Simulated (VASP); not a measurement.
Calculation: r2SCAN+rVV10, VASP's PBE PAW potentials (set 64) (plane waves; VASP).

VASP input:

**INCAR**
```
# general
SYSTEM    =  SrTe
PREC      =  Accurate
ENCUT     =  520
LREAL     =  F
LASPH     =  T

# electronic loop
EDIFF     =  1E-7
NELM      =  100
ALGO      =  Normal
LMAXMIX   =  4
LMIXTAU   =  T

# smearing
ISMEAR    =  0
SIGMA     =  0.05

# functional
METAGGA   =  R2SCAN
LUSE_VDW  =  T
BPARAM    =  11.95
CPARAM    =  0.0093

# ions
ISIF      =  2

# output
LWAVE     =  F
LCHARG    =  F
```

POSCAR:
```
SrTe
1
    0.0000000000     3.3394347872     3.3394347872
    3.3394347872     0.0000000000     3.3394347872
    3.3394347872     3.3394347872     0.0000000000
Sr Te
1 1
Direct
  0.0000000000   0.0000000000   0.0000000000
  0.5000000000   0.5000000000   0.5000000000
```

### KPOINTS
```
Automatic mesh
0
Gamma
7 7 7
0 0 0
```

POTCAR, in this order: Sr_sv Te (PBE.64 set). Program: vasp_std.

What VASP printed:

OUTCAR:
```
 ion  position               nearest neighbor table
   1  0.000  0.000  0.000-   2 3.34   2 3.34   2 3.34   2 3.34   2 3.34   2 3.34
   2  0.500  0.500  0.500-   1 3.34   1 3.34   1 3.34   1 3.34   1 3.34   1 3.34
  LATTYP: Found a face centered cubic cell.
 ALAT       =     6.6788695744
 Subroutine PRICEL returns:
 Original cell was already a primitive cell.
 Subroutine GETGRP returns: Found 48 space group operations
The static configuration has the point symmetry O_h .
The dynamic configuration has the point symmetry O_h .
 Subroutine INISYM returns: Found 48 space group operations
 Subroutine IBZKPT returns following result:
 Found     20 irreducible k-points:

 Following reciprocal coordinates:
            Coordinates               Weight
  0.000000  0.000000  0.000000      1.000000
  0.142857  0.000000  0.000000      8.000000
  0.285714  0.000000  0.000000      8.000000
  0.428571  0.000000  0.000000      8.000000
  0.142857  0.142857  0.000000      6.000000
  0.285714  0.142857  0.000000     24.000000
  0.428571  0.142857  0.000000     24.000000
 -0.428571  0.142857  0.000000     24.000000
 -0.285714  0.142857  0.000000     24.000000
 -0.142857  0.142857  0.000000     12.000000
  0.285714  0.285714  0.000000      6.000000
  0.428571  0.285714  0.000000     24.000000
 -0.428571  0.285714  0.000000     24.000000
 -0.285714  0.285714  0.000000     12.000000
  0.428571  0.428571  0.000000      6.000000
 -0.428571  0.428571  0.000000     12.000000
  0.428571  0.285714  0.142857     24.000000
 -0.428571  0.285714  0.142857     48.000000
 -0.428571  0.428571  0.142857     24.000000
 -0.285714  0.428571  0.142857     24.000000
   k-points           NKPTS =     20   k-points in BZ     NKDIM =     20   number of bands    NBANDS=     12
   number of dos      NEDOS =    301   number of ions     NIONS =      2
   total plane-waves  NPLWV =  46656
   dimension x,y,z NGX =    36 NGY =   36 NGZ =   36
   dimension x,y,z NGXF=    72 NGYF=   72 NGZF=   72
   ions per type =               1   1
   PREC   = accura    normal or accurate (medium, high low for compatibility)
   ISTART =      0    job   : 0-new  1-cont  2-samecut
   ICHARG =      2    charge: 1-file 2-atom 10-const
   ISPIN  =      1    spin polarized calculation?
   LNONCOLLINEAR =      F non collinear calculations
   LSORBIT =      F    spin-orbit coupling
   INIWAV =      1    electr: 0-lowe 1-rand  2-diag
   ENCUT  =  520.0 eV  38.22 Ry    6.18 a.u.   8.78  8.78  8.78*2*pi/ulx,y,z
   NELM   =    100;   NELMIN=  2; NELMDL= -5     # of ELM steps
   EDIFF  = 0.1E-06   stopping-criterion for ELM
   LREAL  =      F    real-space projection
   NLSPLINE    = F    spline interpolate recip. space projectors
   LMAXMIX     =    4 max onsite mixed and CHGCAR
   VOSKOWN=      0    Vosko Wilk Nusair interpolation
   EDIFFG = 0.1E-05   stopping-criterion for IOM
   NSW    =      0    number of steps for IOM
   NBLOCK =      1;   KBLOCK =      1    inner block; outer block
   IBRION =     -1    ionic relax: 0-MD 1-quasi-New 2-CG
   NFREE  =      0    steps in history (QN), initial steepest desc. (CG)
   ISIF   =      2    stress and relaxation
   ISYM   =      2    0-nonsym 1-usesym 2-fastsym
   TEIN   =    0.0    initial temperature
   TEBEG  =    0.0;   TEEND  =   0.0 temperature during run
   SMASS  =  -3.00    Nose mass-parameter (am)
   PSTRESS=    0.0 pullay stress
   NELECT =      16.0000    total number of electrons
   EFERMI =   0.00;   METHOD = LEGACY
   ISMEAR =     0;   SIGMA  =   0.05  broadening in eV -4-tet -1-fermi 0-gaus
   IALGO  =     38    algorithm
   LDIAG  =      T    sub-space diagonalisation (order eigenvalues)
   IMIX   =      4    mixing-type and parameters
     AMIX     =   0.40;   BMIX     =  1.00
     AMIX_MAG =   1.60;   BMIX_MAG =  1.00
...
```

### OSZICAR
```
       N       E                     dE             d eps       ncg     rms          rms(c)
DAV:   1     0.335858311259E+02    0.33586E+02   -0.71027E+03   480   0.118E+03
DAV:   2    -0.434191931622E+02   -0.77005E+02   -0.72337E+02   588   0.215E+02
DAV:   3    -0.480456859629E+02   -0.46265E+01   -0.45749E+01   680   0.462E+01
DAV:   4    -0.482679240247E+02   -0.22224E+00   -0.22163E+00   744   0.898E+00
DAV:   5    -0.482714668930E+02   -0.35429E-02   -0.35420E-02   656   0.108E+00    0.133E+01
DAV:   6    -0.440027946543E+02    0.42687E+01   -0.19187E+00   680   0.885E+00    0.906E+00
DAV:   7    -0.449280796124E+02   -0.92528E+00   -0.87650E-01   688   0.951E+00    0.151E+00
DAV:   8    -0.448288802073E+02    0.99199E-01   -0.62700E-01   600   0.663E+00    0.249E+00
DAV:   9    -0.440475500936E+02    0.78133E+00   -0.20956E-01   500   0.479E+00    0.100E+00
DAV:  10    -0.441501805831E+02   -0.10263E+00   -0.37739E-02   592   0.201E+00    0.460E-01
DAV:  11    -0.440851275704E+02    0.65053E-01   -0.65025E-02   480   0.287E+00    0.788E-01
DAV:  12    -0.441167497208E+02   -0.31622E-01   -0.25037E-02   480   0.178E+00    0.343E-01
DAV:  13    -0.441521723003E+02   -0.35423E-01   -0.89330E-03   496   0.894E-01    0.233E-01
DAV:  14    -0.441573403314E+02   -0.51680E-02   -0.59756E-03   516   0.949E-01    0.209E-01
DAV:  15    -0.441583492494E+02   -0.10089E-02   -0.11287E-03   580   0.370E-01    0.870E-02
DAV:  16    -0.441583902402E+02   -0.40991E-04   -0.75123E-05   596   0.953E-02    0.963E-02
DAV:  17    -0.441584983433E+02   -0.10810E-03   -0.29408E-05   564   0.730E-02    0.589E-02
DAV:  18    -0.441585341680E+02   -0.35825E-04   -0.55148E-05   572   0.854E-02    0.157E-02
DAV:  19    -0.441585481301E+02   -0.13962E-04   -0.20897E-05   664   0.523E-02    0.666E-03
DAV:  20    -0.441585512443E+02   -0.31142E-05   -0.55452E-06   572   0.235E-02    0.663E-03
DAV:  21    -0.441585631485E+02   -0.11904E-04   -0.66986E-06   540   0.344E-02    0.282E-03
DAV:  22    -0.441585638500E+02   -0.70154E-06   -0.27640E-07   620   0.556E-03    0.243E-03
DAV:  23    -0.441585634790E+02    0.37097E-06   -0.68019E-08   392   0.286E-03    0.170E-03
DAV:  24    -0.441585637266E+02   -0.24755E-06   -0.37490E-07   588   0.551E-03    0.197E-03
DAV:  25    -0.441585638625E+02   -0.13588E-06   -0.51472E-08   364   0.299E-03    0.623E-04
DAV:  26    -0.441585638277E+02    0.34746E-07   -0.37699E-09   320   0.715E-04
   1 F= -.44158564E+02 E0= -.44158564E+02  d E =-.543584E-13
```

### OUTCAR
```
------------------------ aborting loop because EDIFF is reached ----------------------------------------
  FORCE on cell =-STRESS in cart. coord.  units (eV):
  Direction    XX          YY          ZZ          XY          YZ          ZX
  --------------------------------------------------------------------------------------
  Total       -0.0019255     -0.0019255     -0.0019255     -0.0000000      0.0000000      0.0000000
  in kB       -0.0414190     -0.0414190     -0.0414190     -0.0000000      0.0000000      0.0000000
  external PRESSURE =      -0.0414190 kB  Pullay stress =       0.0000000 kB
  volume of cell :       74.48
      direct lattice vectors                 reciprocal lattice vectors
     0.000000000  3.339434787  3.339434787    -0.149725936  0.149725936  0.149725936
     3.339434787  0.000000000  3.339434787     0.149725936 -0.149725936  0.149725936
     3.339434787  3.339434787  0.000000000     0.149725936  0.149725936 -0.149725936
 POSITION                                       TOTAL-FORCE (eV/Angst)
 -----------------------------------------------------------------------------------
      0.00000      0.00000      0.00000         0.000000      0.000000      0.000000
      3.33943      3.33943      3.33943        -0.000000     -0.000000     -0.000000
 -----------------------------------------------------------------------------------
    total drift:                                0.000000      0.000000      0.000000
  FREE ENERGIE OF THE ION-ELECTRON SYSTEM (eV)
  ---------------------------------------------------
  free  energy   TOTEN  =       -44.1585638277 eV

  energy  without entropy=      -44.1585638277  energy(sigma->0) =      -44.15856383
```
(Selected blocks of OUTCAR.)

The compound is SrTe in the rock salt structure. It was relaxed first.
